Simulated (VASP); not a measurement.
A convergence study with VASP on TmTe (space group I4mm): a few settings are varied, all else stays as given below, so the limit is that of these other settings. The cell's lengths are 1 % over those of the tabulated start and one atom is moved, so it is off equilibrium.

```
TmTe
1.0
    0.00000     3.05828     3.05828
    3.05828     0.00000     3.05828
    3.05828     3.05828     0.00000
Tm Te
1 1
Direct
  0.50000   0.50000   0.50000
  0.99009   0.00991   0.00991
```

Calculation: PBEsol GGA, VASP's PBE PAW potentials (set 64) (plane waves; VASP). The last row used: ADDGRID = .TRUE., 500 eV cut-off, 12×12×12 Γ-centred mesh, first-order Methfessel-Paxton smearing of 0.10 eV, potentials Tm_3 Te.

The 4f electrons are frozen in the core of the lanthanide potential, so 4f levels, which can set the real gap, and their magnetism are missing. The Tm_3 potential also fixes thulium as trivalent, while real TmTe at ambient pressure is a semiconductor with divalent thulium, so the energies and pressures here belong to a valence state that isn't the real one.

```tsv
setting	E (eV/atom)	pressure (GPa)	plane waves
ADDGRID = unset, ENCUT = 200, PREC = Low	-5.4107	-4.02	380
ADDGRID = unset, ENCUT = 200, PREC = Normal	-5.4101	-4.03	380
ADDGRID = .TRUE., ENCUT = 200, PREC = Normal	-5.4101	-4.03	380
ADDGRID = unset, ENCUT = 200, PREC = Accurate	-5.4101	-4.03	380
ADDGRID = .TRUE., ENCUT = 200, PREC = Accurate	-5.4101	-4.03	380
ADDGRID = unset, ENCUT = 300, PREC = Low	-5.4147	-3.88	692
ADDGRID = unset, ENCUT = 300, PREC = Normal	-5.4141	-3.90	692
ADDGRID = .TRUE., ENCUT = 300, PREC = Normal	-5.4140	-3.90	692
ADDGRID = unset, ENCUT = 300, PREC = Accurate	-5.4141	-3.90	692
ADDGRID = .TRUE., ENCUT = 300, PREC = Accurate	-5.4141	-3.90	692
ADDGRID = unset, ENCUT = 400, PREC = Low	-5.4143	-3.89	1056
ADDGRID = unset, ENCUT = 400, PREC = Normal	-5.4143	-3.89	1056
ADDGRID = .TRUE., ENCUT = 400, PREC = Normal	-5.4143	-3.89	1056
ADDGRID = unset, ENCUT = 400, PREC = Accurate	-5.4143	-3.89	1056
ADDGRID = .TRUE., ENCUT = 400, PREC = Accurate	-5.4143	-3.89	1056
ADDGRID = unset, ENCUT = 500, PREC = Low	-5.4144	-3.89	1475
ADDGRID = unset, ENCUT = 500, PREC = Normal	-5.4144	-3.88	1475
ADDGRID = .TRUE., ENCUT = 500, PREC = Normal	-5.4144	-3.88	1475
ADDGRID = unset, ENCUT = 500, PREC = Accurate	-5.4144	-3.88	1475
ADDGRID = .TRUE., ENCUT = 500, PREC = Accurate	-5.4144	-3.88	1475
```

Left out are rungs that failed or repeat a setting and relaxations that didn't move; long series are thinned to 24 rows.

The structure comes from a computed database's TmTe entry (space group no. 225); how it stands against other phases isn't given here. The cell was not relaxed at this level, it is distorted from the ideal structure. The electron count is odd and the run is not spin-polarised, which forces a metal.
